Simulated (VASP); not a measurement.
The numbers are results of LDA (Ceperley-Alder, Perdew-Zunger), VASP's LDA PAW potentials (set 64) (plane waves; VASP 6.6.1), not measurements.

VASP ran on this input.

INCAR:
```
# general
SYSTEM   =  Zn3N2
PREC     =  Accurate
ENCUT    =  400
LREAL    =  Auto
LASPH    =  .True.

# electronic loop
EDIFF    =  1E-6
NELM     =  100
ALGO     =  Normal
LMAXMIX  =  4

# smearing
ISMEAR   =  -1
SIGMA    =  0.1

# ions
ISIF     =  2

# output
LWAVE    =  .False.
LCHARG   =  .False.
```

File POSCAR:
```
Zn3N2
1
   -4.7839200000     4.7839200000     4.7839200000
    4.7839200000    -4.7839200000     4.7839200000
    4.7839200000     4.7839200000    -4.7839200000
N Zn
16 24
Direct
  0.5000000000   0.5000000000   0.5000000000
  0.5000000000   0.0000000000   0.0000000000
  0.0000000000   0.0000000000   0.5000000000
  0.0000000000   0.5000000000   0.0000000000
  0.2500000000   0.7165000000   0.4665000000
  0.7500000000   0.7835000000   0.0335000000
  0.4665000000   0.2500000000   0.7165000000
  0.0335000000   0.7500000000   0.7835000000
  0.7165000000   0.4665000000   0.2500000000
  0.7835000000   0.0335000000   0.7500000000
  0.7500000000   0.2835000000   0.5335000000
  0.2500000000   0.2165000000   0.9665000000
  0.5335000000   0.7500000000   0.2835000000
  0.9665000000   0.2500000000   0.2165000000
  0.2835000000   0.5335000000   0.7500000000
  0.2165000000   0.9665000000   0.2500000000
  0.5361000000   0.7737000000   0.5434000000
  0.7303000000   0.9927000000   0.9566000000
  0.7697000000   0.7263000000   0.2624000000
  0.9639000000   0.5073000000   0.2376000000
  0.5434000000   0.5361000000   0.7737000000
  0.9566000000   0.7303000000   0.9927000000
  0.2624000000   0.7697000000   0.7263000000
  0.2376000000   0.9639000000   0.5073000000
  0.7737000000   0.5434000000   0.5361000000
  0.9927000000   0.9566000000   0.7303000000
  0.7263000000   0.2624000000   0.7697000000
  0.5073000000   0.2376000000   0.9639000000
  0.4639000000   0.2263000000   0.4566000000
  0.2697000000   0.0073000000   0.0434000000
  0.2303000000   0.2737000000   0.7376000000
  0.0361000000   0.4927000000   0.7624000000
  0.4566000000   0.4639000000   0.2263000000
  0.0434000000   0.2697000000   0.0073000000
  0.7376000000   0.2303000000   0.2737000000
  0.7624000000   0.0361000000   0.4927000000
  0.2263000000   0.4566000000   0.4639000000
  0.0073000000   0.0434000000   0.2697000000
  0.2737000000   0.7376000000   0.2303000000
  0.4927000000   0.7624000000   0.0361000000
```

File KPOINTS:
```
Automatic mesh
0
Gamma
3 3 3
0.5 0.5 0.5
```

POTCAR, in this order: N Zn (LDA.64 set). Program: vasp_std.

At this cut-off the stress carries a Pulay error, which pulls relaxed volumes low.

Estimate the energy per atom (σ→0), pressure.

The energy per atom (σ→0) is -4.730 eV/atom and the pressure comes out as -12.7 kbar.

File OSZICAR:
```
...
DAV:  20    -0.189220624107E+03    0.24363E-04   -0.18153E-05  2056   0.126E-02    0.279E-01
DAV:  21    -0.189220592904E+03    0.31203E-04   -0.62685E-06  2056   0.150E-02    0.222E-01
DAV:  22    -0.189220562583E+03    0.30321E-04   -0.12771E-05  2136   0.230E-02    0.147E-01
DAV:  23    -0.189220541207E+03    0.21376E-04   -0.12300E-05  2016   0.144E-02    0.869E-02
DAV:  24    -0.189220531916E+03    0.92915E-05   -0.10636E-05  2016   0.117E-02    0.413E-02
DAV:  25    -0.189220529906E+03    0.20096E-05   -0.22286E-06  1000   0.731E-03    0.113E-02
DAV:  26    -0.189220529873E+03    0.32938E-07   -0.43951E-07   952   0.193E-03
   1 F= -.18922053E+03 E0= -.18921884E+03  d E =-.337321E-02
```

The structure was generated: Zn3N2 was put into an ordered model structure, a phase also known from measurement. The cell was not relaxed at this level.
